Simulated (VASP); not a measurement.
A convergence study with VASP on ZrS₂ (atoms displaced from the space group 164 structure): one setting is varied, all else stays as given below, so the limit is that of these other settings. The cell's lengths are 1 % over those of the tabulated start and one atom is moved, so it is off equilibrium.

```xyz
3
Lattice="1.8483 -3.2014 0.0000 1.8483 3.2014 0.0000 0.0000 0.0000 5.8782" Properties=species:S:1:pos:R:3 pbc="T T T"
Zr     0.0000     0.0000     0.0000
S      1.8483     1.0671     1.4695
S      1.9089    -1.0671     4.4086
```

Method: PBE GGA, VASP's PBE PAW potentials (set 64) (plane waves; VASP 6.6.1). The tightest run used: 1000 eV cut-off, 8×8×4 Γ-centred mesh, Gaussian smearing of 0.050 eV, potentials Zr_sv S.

The reference is ENCUT = 1000, which took about 3 core-minutes. Times come from single runs on busy shared machines, so they are rough: good to a factor of about 2.

Question: Of the settings ENCUT = 150; ENCUT = 200; ENCUT = 250; ENCUT = 300; ENCUT = 350; ENCUT = 400; ENCUT = 450; ENCUT = 500; ENCUT = 550; ENCUT = 600; ENCUT = 650; ENCUT = 700; ENCUT = 750; ENCUT = 800; ENCUT = 850; ENCUT = 1000, which is the lowest that keeps the difference from the reference in E (eV/atom) within 0.002 from there on, and what does it cost?

Answer: ENCUT = 350; its cost over the reference is about 1/4.
```
setting       difference in E (eV/atom)  cost over the reference
------------  -------------------------  -----------------------
ENCUT = 150                      0.2670               about 1/10
ENCUT = 200                      0.0528                about 1/9
ENCUT = 250                      0.0073                about 1/7
ENCUT = 300                      0.0025                about 1/6
ENCUT = 350                      0.0010                about 1/4
ENCUT = 400                      0.0003                about 1/3
ENCUT = 450                      0.0002                about 1/2
ENCUT = 500                      0.0001     within a factor of 2
ENCUT = 550                      0.0001     within a factor of 2
ENCUT = 600                      0.0000     within a factor of 2
ENCUT = 650                      0.0000     within a factor of 2
ENCUT = 700                      0.0000     within a factor of 2
ENCUT = 750                      0.0000     within a factor of 2
ENCUT = 800                      0.0001     within a factor of 2
ENCUT = 850                      0.0000     within a factor of 2
ENCUT = 1000                     0.0000                reference
```

Left out are rungs that failed or repeat a setting and relaxations that didn't move; long series are thinned to 24 rows.

The compound is ZrS2 in the 1T layered structure. The cell was not relaxed at this level, it is distorted from the ideal structure.
